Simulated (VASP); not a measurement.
Here is the system:

```
CELL_PARAMETERS angstrom
      3.89196     0.00000     0.00000
      0.00000     3.89196     0.00000
      0.00000     0.00000    31.63324
ATOMIC_POSITIONS crystal
  Mg 0.00000 0.50000 0.28251
  Mg 0.50000 0.00000 0.36950
  Mg 0.00000 0.50000 0.45650
  Mg 0.50000 0.00000 0.54350
  Mg 0.00000 0.50000 0.63050
  Mg 0.50000 0.00000 0.71749
  Se 0.00000 0.50000 0.36950
  Se 0.50000 0.00000 0.28251
  Se 0.00000 0.50000 0.54350
  Se 0.50000 0.00000 0.45650
  Se 0.00000 0.50000 0.71749
  Se 0.50000 0.00000 0.63050
```

Level of theory: PBE GGA, VASP's PBE PAW potentials (set 64) (plane waves; VASP). Settings: PREC = Normal, EDIFF = 1E-5, 400 eV cut-off, 5×5×1 Γ-centred mesh, Gaussian smearing of 0.050 eV, potentials Mg Se.

The ions are relaxed. Which structure does the run end with?

```
CELL_PARAMETERS angstrom
      3.89196     0.00000     0.00000
      0.00000     3.89196     0.00000
      0.00000     0.00000    31.63324
ATOMIC_POSITIONS crystal
  Mg 0.00000 0.50000 0.28790
  Mg 0.50000 0.00000 0.36618
  Mg 0.00000 0.50000 0.45785
  Mg 0.50000 0.00000 0.54215
  Mg 0.00000 0.50000 0.63382
  Mg 0.50000 0.00000 0.71210
  Se 0.00000 0.50000 0.37081
  Se 0.50000 0.00000 0.27912
  Se 0.00000 0.50000 0.54434
  Se 0.50000 0.00000 0.45566
  Se 0.00000 0.50000 0.72088
  Se 0.50000 0.00000 0.62919
```

How much energy does the relaxation gain?

The energy (σ→0) changes by -13.3 meV/atom, in 8 ionic steps.

The cell is a thin slab with vacuum, built from MgSe (rock salt): (100) face.
